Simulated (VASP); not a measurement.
Output of a VASP run:

File OSZICAR:
```
       N       E                     dE             d eps       ncg     rms          rms(c)
DAV:   1     0.261442591056E+03    0.26144E+03   -0.18843E+04   480   0.151E+03
DAV:   2    -0.456991168493E+02   -0.30714E+03   -0.30466E+03   616   0.410E+02
DAV:   3    -0.710716180455E+02   -0.25373E+02   -0.25331E+02   752   0.989E+01
DAV:   4    -0.718043263789E+02   -0.73271E+00   -0.73151E+00   704   0.167E+01
DAV:   5    -0.718341392529E+02   -0.29813E-01   -0.29812E-01   704   0.262E+00    0.113E+01
DAV:   6    -0.594494952246E+02    0.12385E+02   -0.23183E+01   584   0.248E+01    0.619E+00
DAV:   7    -0.551362177907E+02    0.43133E+01   -0.25545E+00   608   0.101E+01    0.403E+00
DAV:   8    -0.591459234302E+02   -0.40097E+01   -0.12653E+00   496   0.808E+00    0.142E+00
DAV:   9    -0.552743455000E+02    0.38716E+01   -0.10312E+00   496   0.718E+00    0.601E-01
DAV:  10    -0.556493626238E+02   -0.37502E+00   -0.38163E-01   576   0.484E+00    0.429E-01
DAV:  11    -0.556618569293E+02   -0.12494E-01   -0.27129E-02   664   0.872E-01    0.301E-01
DAV:  12    -0.556685828524E+02   -0.67259E-02   -0.35060E-02   512   0.141E+00    0.261E-01
DAV:  13    -0.556772322933E+02   -0.86494E-02   -0.41560E-02   512   0.162E+00    0.101E-01
DAV:  14    -0.556824622922E+02   -0.52300E-02   -0.42933E-03   528   0.622E-01    0.121E-01
DAV:  15    -0.556829357015E+02   -0.47341E-03   -0.63076E-04   584   0.192E-01    0.106E-01
DAV:  16    -0.556821797616E+02    0.75594E-03   -0.92705E-04   544   0.266E-01    0.514E-02
DAV:  17    -0.556829032808E+02   -0.72352E-03   -0.88868E-04   520   0.272E-01    0.421E-02
DAV:  18    -0.556830658624E+02   -0.16258E-03   -0.17702E-04   528   0.914E-02    0.474E-02
DAV:  19    -0.556830522457E+02    0.13617E-04   -0.20489E-05   616   0.359E-02    0.356E-02
DAV:  20    -0.556830332444E+02    0.19001E-04   -0.93013E-06   544   0.163E-02    0.214E-02
DAV:  21    -0.556830629958E+02   -0.29751E-04   -0.11068E-05   560   0.290E-02    0.564E-03
DAV:  22    -0.556830677068E+02   -0.47109E-05   -0.92433E-06   560   0.196E-02    0.465E-03
DAV:  23    -0.556830693417E+02   -0.16350E-05   -0.12663E-06   656   0.690E-03    0.294E-03
DAV:  24    -0.556830693269E+02    0.14789E-07   -0.31765E-08   392   0.134E-03
   1 F= -.55683069E+02 E0= -.55683069E+02  d E =0.000000E+00
       N       E                     dE             ncg
       N       E                     dE             ncg
       N       E                     dE             ncg
       N       E                     dE             ncg
       N       E                     dE             ncg
       N       E                     dE             ncg
```

OUTCAR:
```
------------------------ aborting loop because EDIFF is reached ----------------------------------------
  FORCE on cell =-STRESS in cart. coord.  units (eV):
  Direction    XX          YY          ZZ          XY          YZ          ZX
  --------------------------------------------------------------------------------------
  Total       -0.0092452     -0.0092452     -0.0092452     -0.0000000     -0.0000000      0.0000000
  in kB       -0.0994516     -0.0994516     -0.0994516     -0.0000000     -0.0000000      0.0000000
  external PRESSURE =      -0.0994516 kB  Pullay stress =       0.0000000 kB
  volume of cell :      148.94
      direct lattice vectors                 reciprocal lattice vectors
     5.300761579  0.000000000  0.000000000     0.188652137  0.000000000  0.000000000
     0.000000000  5.300761579  0.000000000     0.000000000  0.188652137  0.000000000
     0.000000000  0.000000000  5.300761579     0.000000000  0.000000000  0.188652137
 POSITION                                       TOTAL-FORCE (eV/Angst)
 -----------------------------------------------------------------------------------
      2.65038      0.00000      0.00000         0.000000      0.000000      0.000000
      0.00000      2.65038      0.00000         0.000000      0.000000      0.000000
      0.00000      0.00000      2.65038         0.000000      0.000000      0.000000
      2.65038      2.65038      2.65038         0.000000      0.000000      0.000000
      0.00000      0.00000      0.00000         0.000000      0.000000      0.000000
 -----------------------------------------------------------------------------------
    total drift:                               -0.000000      0.000000     -0.000000
  FREE ENERGIE OF THE ION-ELECTRON SYSTEM (eV)
  ---------------------------------------------------
  free  energy   TOTEN  =       -55.6830693269 eV

  energy  without entropy=      -55.6830693269  energy(sigma->0) =      -55.68306933

 total charge

# of ion       s       p       d       tot
------------------------------------------
    1        1.965   5.681   0.041   7.687
    2        1.965   5.681   0.041   7.687
    3        1.965   5.681   0.041   7.687
    4        1.492   2.888   0.002   4.381
    5        1.555   3.374   0.000   4.929
--------------------------------------------------
tot          8.942  23.304   0.126  32.371
```
(Selected blocks of OUTCAR.)

POSCAR:
```
K3IO
1
    5.3007615791    -0.0000000000    -0.0000000000
   -0.0000000000     5.3007615791    -0.0000000000
    0.0000000000    -0.0000000000     5.3007615791
K I O
3 1 1
Direct
  0.5000000000   0.0000000000   0.0000000000
  0.0000000000   0.5000000000   0.0000000000
  0.0000000000   0.0000000000   0.5000000000
  0.5000000000   0.5000000000   0.5000000000
  0.0000000000   0.0000000000   0.0000000000
```

**Question.** Write an INCAR and KPOINTS that could have produced this output.

**Answer.** This is not unique; one that fits is the input of the run itself, r2SCAN meta-GGA, plane waves, VASP's PBE PAW potentials (set 64).

KPOINTS_OPT:
```
k-points along high-symmetry lines
10
Line-mode
Reciprocal
  0.000000   0.000000   0.000000 ! GAMMA
  0.000000   0.500000   0.000000 ! X

  0.000000   0.500000   0.000000 ! X
  0.500000   0.500000   0.000000 ! M

  0.500000   0.500000   0.000000 ! M
  0.000000   0.000000   0.000000 ! GAMMA

  0.000000   0.000000   0.000000 ! GAMMA
  0.500000   0.500000   0.500000 ! R

  0.500000   0.500000   0.500000 ! R
  0.000000   0.500000   0.000000 ! X

  0.500000   0.500000   0.500000 ! R
  0.500000   0.500000   0.000000 ! M
```

### INCAR
```
ALGO = Normal
EDIFF = 1E-7
ENCUT = 520
ISIF = 2
ISMEAR = -5
LASPH = .True.
LCHARG = .False.
LEFG = .True.
LMAXMIX = 4
LMIXTAU = .True.
LORBIT = 11
LREAL = .False.
LWAVE = .False.
METAGGA = R2SCAN
NEDOS = 601
NELM = 100
PREC = Accurate
SYSTEM = K3IO
```

KPOINTS:
```
Automatic mesh
0
Gamma
5 5 5
0 0 0
```

POTCAR, in this order: K_sv I O (PBE.64 set). Program: vasp_std.

The structure comes from a computed database's K3IO entry (Pm-3m); how it stands against other phases isn't given here. It was relaxed first.
